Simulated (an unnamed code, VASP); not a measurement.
# Ru (twin(10-13) boundary in hcp Ru) in two plane-wave programs, part 2 of 2

Aim: how closely do two programs agree when they are given the same cell, functional and k mesh? Of the first pair: The structure shown is the start of the unnamed-code relaxation below; VASP solves that cell, so the two are compared at the walk's first step.

VASP 6.6.1 and the unnamed code.

So far. Step 4 (Differences): The forces differ by 7.9 meV/Å r.m.s., which is 2.0 % of the r.m.s. force of 0.395 eV/Å (both taken over all components).

**5. The unnamed code: relaxation, PBE**

This run makes the geometry at which the two programs are then compared.

The structure compared here is the end of the unnamed-code relaxation.

This is the run of step 2 again, met here at its other cell.

**6. VASP: single point, PBE, relaxed atoms in a fixed cell, pair 2**

The same cell, functional, mesh and smearing now go to VASP, with its own data sets.

Contents of INCAR:

```
SYSTEM = Ru
PREC = Accurate
ENCUT = 400
EDIFF = 1E-06
NELM = 120
ISMEAR = -1
SIGMA = 0.1
LREAL = Auto
ALGO = Normal
GGA = PE
NBANDS = 268
LASPH = .TRUE.
LORBIT = 11
LWAVE = .FALSE.
LCHARG = .FALSE.
ISIF = 2
GGA_COMPAT = .FALSE.
KPAR = 4
```

Contents of POSCAR:

```
Ru
1.0
    8.3417110409      0.0000000000      0.0000000000
    0.4388400416      2.6699762280      0.0000000000
    0.0000000000      0.0000000000     31.6163062302
Ru
33
Direct
    0.7087855930      0.1039405368      0.1581462415
    0.0061764829      0.9552450919      0.1902757162
    0.4656546609      0.7255060029      0.1967016111
    0.7630455507      0.5768105580      0.2288310859
    0.2225237287      0.3470714690      0.2352569808
    0.5199146185      0.1983760241      0.2673864555
    0.9778262673      0.9693968532      0.2728543830
    0.2770699078      0.8198207446      0.3050357121
    0.7341320664      0.5911342582      0.3128299631
    0.0282107902      0.4442069292      0.3446053753
    0.4885500264      0.2139461336      0.3526767164
    0.7890293241      0.0641228586      0.3831026652
    0.2416474954      0.8369099439      0.3882025437
    0.5538723118      0.6825996367      0.4243500823
    0.2414163685      0.8398326664      0.4611359517
    0.7857813948      0.0672156943      0.4662250796
    0.4880310488      0.2162846544      0.4960392383
    0.0271050656      0.4474548012      0.5041157161
    0.7336029770      0.5938342709      0.5363711107
    0.2767815296      0.8223995990      0.5446455551
    0.9781535131      0.9718182117      0.5750488599
    0.5176871706      0.2021973080      0.5816748633
    0.2187952922      0.3513068446      0.6150086667
    0.7629106846      0.5795682736      0.6202266909
    0.4650192357      0.7286751992      0.6532279718
    0.0051260423      0.9583716203      0.6599392647
    0.7074761705      0.1073059941      0.6917042402
    0.2468648474      0.3377512348      0.6984058446
    0.9531491960      0.4845609172      0.7325242079
    0.4936860218      0.7145183028      0.7376701900
    0.2008468545      0.8606525142      0.7673564906
    0.7324855196      0.0948610464      0.7725738605
    0.4326807776      0.2453683494      0.8044482617
```

Contents of KPOINTS:

```
Automatic mesh
0
Gamma
3 9 1
0 0 0
```

The projector-augmented-wave data sets are Ru_pv (PBE family, release 64).

The run is started by

```sh
> mpirun -np 4 vasp_std
```

What it wrote:

```text
[banner, memory and clock lines left out]
running    4 mpi-ranks, on    1 nodes
[...]
LDA part: xc-table for (Slater+PW92), standard interpolation
 [... a notice as in an earlier step ...]

 POSCAR, INCAR and KPOINTS ok, starting setup
[...]
entering main loop
       N       E                     dE             d eps       ncg     rms          rms(c)
DAV:   1     0.517052775898E+04    0.51705E+04   -0.25694E+05  8808   0.149E+03
DAV:   2    -0.598647317685E+02   -0.52304E+04   -0.50781E+04  7824   0.508E+02
DAV:   3    -0.297521554277E+03   -0.23766E+03   -0.22496E+03 10708   0.960E+01
DAV:   4    -0.314990948848E+03   -0.17469E+02   -0.16838E+02  9800   0.181E+01
[...]
DAV:  55    -0.293476164949E+03   -0.11872E-05   -0.10060E-07  4216   0.893E-04    0.107E-03
DAV:  56    -0.293476166367E+03   -0.14181E-05   -0.13965E-07  4368   0.685E-04    0.474E-04
DAV:  57    -0.293476167024E+03   -0.65706E-06   -0.57204E-08  4144   0.584E-04
   1 F= -.29347617E+03 E0= -.29291506E+03  d E =-.112221E+01
```

OUTCAR, selected parts (step 6):

```text
  Total      -11.3771699     -8.3032696     -6.5362728      0.6114699     -0.0376571      0.0020871
  in kB      -25.8863703    -18.8923532    -14.8719215      1.3912719     -0.0856809      0.0047487
  external PRESSURE =     -19.8835483 kB  Pullay stress =       0.0000000 kB

 POSITION                                       TOTAL-FORCE (eV/Angst)
 -----------------------------------------------------------------------------------
      5.95810      0.27752      5.00000        -0.152626      0.028513      0.955462
      0.47072      2.55048      6.01582        -0.489464      0.075996      0.640898
      4.20274      1.93708      6.21898         0.607438     -0.102729      0.401714
      6.61823      1.54007      7.23479         0.053929     -0.004334     -0.833643
      2.00854      0.92667      7.43796         0.295042     -0.045518     -0.858091
      4.42403      0.52966      8.45377        -0.320381      0.053867     -0.330389
      8.58215      2.58827      8.62665         0.006574     -0.000135      0.001924
      2.67101      2.18890      9.64410        -0.002136      0.000399      0.008206
      6.38333      1.57831      9.89053         0.004727     -0.000864     -0.001209
      0.43026      1.18602     10.89515         0.001746     -0.000752      0.003143
      4.16923      0.57123     11.15034        -0.000093     -0.001808      0.002803
      6.60999      0.17121     12.11229         0.002401     -0.000247     -0.001166
      2.38302      2.23453     12.27353        -0.003048      0.002703     -0.055682
      4.91979      1.82252     13.41638        -0.004494      0.001424      0.001260
[...]
-----------------------------------------------------------------------------------
    total drift:                                0.003237      0.000688      0.006753

  FREE ENERGIE OF THE ION-ELECTRON SYSTEM (eV)
  ---------------------------------------------------
  free  energy   TOTEN  =      -293.4761670237 eV

  energy  without entropy=     -292.3539529654  energy(sigma->0) =     -292.91505999

[... 1 part as in an earlier step ...]

[... 2 further parts left out ...]
[key lines of the parts left out:]
E-fermi :   6.5247
```

**7. Differences**

What differs besides the data sets and the points named for the pairs above, as far as they apply: the data sets hold 528 valence electrons in the unnamed code (on its PAW soft_1 files) and 462 in VASP. Total energies have different zeros and are not compared.

Forces on 9 of the 33 atoms, those with the largest forces and the largest differences (eV/Å; atoms numbered as in POSCAR):

```csv
atom,"unnamed code x, y, z","VASP x, y, z"
Ru1,"-0.152, 0.029, 0.959","-0.153, 0.029, 0.955"
Ru2,"-0.494, 0.075, 0.648","-0.489, 0.076, 0.641"
Ru3,"0.611, -0.104, 0.409","0.607, -0.103, 0.402"
Ru4,"0.056, -0.005, -0.829","0.054, -0.004, -0.834"
Ru5,"0.296, -0.048, -0.856","0.295, -0.046, -0.858"
Ru6,"-0.319, 0.055, -0.332","-0.320, 0.054, -0.330"
Ru13,"-0.001, 0.002, 0.001","-0.003, 0.003, -0.056"
Ru15,"0.005, -0.003, 0.003","0.005, -0.002, 0.059"
Ru33,"-0.001, 0.000, 0.005","0.000, 0.000, 0.018"
```

The forces differ by 8.6 meV/Å r.m.s., which is 4.4 % of the r.m.s. force of 0.198 eV/Å (both taken over all components).

**8. What came out**

* r.m.s. force difference (single point, PBE, start cell, pair 1): 2.0 % of the r.m.s. force
* r.m.s. force difference (single point, PBE, relaxed atoms in a fixed cell, pair 2): 8.6 meV/Å

In words: The r.m.s. force difference is 8.6 meV/Å (single point, PBE, relaxed atoms in a fixed cell, pair 2), within the 12 meV/Å picked in this series as the mark of a large difference. The data sets hold unlike numbers of valence electrons (528 in the unnamed code and 462 in VASP), so part of the differences may come from the potentials. How closely two codes agree says nothing of how well the functional describes the real material.

[Lines on the potential files, build, host, timing and source positions are cut from VASP's logs without a mark.]

[Logs are printed without paths, hosts, clocks, repeated set-up lines and the standing remarks that a program may print on its own settings, such as how far it seeks lower states.]

[Hosts, paths, dates, database ids (printed as entryN), source tags and the programs' standing remarks are cut or masked in the printed files.]

[VASP runs that did not converge can be left out without a line of their own.]
